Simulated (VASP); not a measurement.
A convergence study with VASP on AlN (wurtzite): one setting is varied, all else stays as given below, so the limit is that of these other settings. ε∞ is the independent-particle value.

```yaml
crystal:
  lattice:
    - [1.55500, -2.69334, 0.00000]
    - [1.55500, 2.69334, 0.00000]
    - [0.00000, 0.00000, 4.98000]
  atoms:
    - { symbol: Al, position: [0.66667, 0.33333, 0.50000] }
    - { symbol: Al, position: [0.33333, 0.66667, 0.00000] }
    - { symbol: N, position: [0.66667, 0.33333, 0.88200] }
    - { symbol: N, position: [0.33333, 0.66667, 0.38200] }
```

Computed with PBEsol GGA, VASP's PBE PAW potentials (set 64) (plane waves; VASP 6.6.1). The tightest run used: 700 eV cut-off, 7×7×4 Γ-centred mesh, Gaussian smearing of 0.050 eV, potentials Al N.

**Question.** The settings run are NBANDS = 9; NBANDS = 10; NBANDS = 12; NBANDS = 16; NBANDS = 24; NBANDS = 40; NBANDS = 72; NBANDS = 136. From which on does the mean ε∞ stay within 0.1  of the tightest run?

**Answer.** From NBANDS = 24 on: it is off by 0.06 there and by no more than 0.1 in any finer run, while NBANDS = 16 is off by 0.22.
```json
[
 {"setting": "NBANDS = 9", "mean ε∞": "2.44", "bands": "9", "difference judged ()": "2.31"},
 {"setting": "NBANDS = 10", "mean ε∞": "3.21", "bands": "10", "difference judged ()": "1.54"},
 {"setting": "NBANDS = 12", "mean ε∞": "3.94", "bands": "12", "difference judged ()": "0.81"},
 {"setting": "NBANDS = 16", "mean ε∞": "4.53", "bands": "16", "difference judged ()": "0.22"},
 {"setting": "NBANDS = 24", "mean ε∞": "4.69", "bands": "24", "difference judged ()": "0.06"},
 {"setting": "NBANDS = 40", "mean ε∞": "4.73", "bands": "40", "difference judged ()": "0.02"},
 {"setting": "NBANDS = 72", "mean ε∞": "4.75", "bands": "72", "difference judged ()": "0.00"},
 {"setting": "NBANDS = 136", "mean ε∞": "4.75", "bands": "136", "difference judged ()": "0.00"}
]
```

The compound is AlN in the wurtzite structure. The cell was not relaxed at this level.
